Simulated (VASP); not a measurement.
OSZICAR of a VASP run on TiRu (space group Pm-3m):

File OSZICAR:
```
       N       E                     dE             d eps       ncg     rms          rms(c)
DAV:   1     0.243632111208E+03    0.24363E+03   -0.13233E+04  2880   0.156E+03
DAV:   2    -0.987106349080E+01   -0.25350E+03   -0.25086E+03  2980   0.467E+02
DAV:   3    -0.220643014156E+02   -0.12193E+02   -0.12078E+02  4277   0.101E+02
DAV:   4    -0.222871965821E+02   -0.22290E+00   -0.22259E+00  3474   0.125E+01
DAV:   5    -0.222939016607E+02   -0.67051E-02   -0.67034E-02  4186   0.172E+00    0.153E+01
DAV:   6    -0.207253256075E+02    0.15686E+01   -0.15895E+01  3680   0.351E+01    0.980E+00
DAV:   7    -0.202566637652E+02    0.46866E+00   -0.12222E+01  3579   0.222E+01    0.439E+00
DAV:   8    -0.199996598630E+02    0.25700E+00   -0.18180E+00  4026   0.985E+00    0.156E+00
DAV:   9    -0.200040523397E+02   -0.43925E-02   -0.71708E-02  3119   0.226E+00    0.339E-01
DAV:  10    -0.200037267487E+02    0.32559E-03   -0.78507E-03  3789   0.854E-01    0.100E-01
DAV:  11    -0.200039730435E+02   -0.24629E-03   -0.50763E-04  3880   0.207E-01    0.832E-02
DAV:  12    -0.200037832429E+02    0.18980E-03   -0.33952E-04  3374   0.108E-01    0.172E-02
DAV:  13    -0.200037873437E+02   -0.41007E-05   -0.71353E-06  3317   0.278E-02    0.850E-03
DAV:  14    -0.200037810356E+02    0.63081E-05   -0.14638E-06  3556   0.112E-02    0.119E-03
DAV:  15    -0.200037823927E+02   -0.13571E-05   -0.10186E-07  1642   0.376E-03    0.508E-04
DAV:  16    -0.200037822803E+02    0.11239E-06   -0.16729E-08  1528   0.118E-03    0.292E-04
DAV:  17    -0.200037819980E+02    0.28234E-06   -0.48204E-09  1520   0.580E-04    0.685E-05
DAV:  18    -0.200037819326E+02    0.65374E-07   -0.12135E-09  1507   0.307E-04
   1 F= -.20003782E+02 E0= -.20003782E+02  d E =0.000000E+00
```

Task: Which electronic solver shows in the log?

Result: It is blocked Davidson (ALGO = Normal, or the opening steps of other solvers). The INCAR had ALGO = Normal.

Task: Can the final energy be trusted as converged?

Result: Self-consistency was reached. It stopped with EDIFF = 1E-7, NELM = 100 (PBEsol GGA, plane waves, VASP's PBE PAW potentials (set 64)).

The structure comes from a computed database's TiRu entry (Pm-3m); how it stands against other phases isn't given here. It was relaxed first.
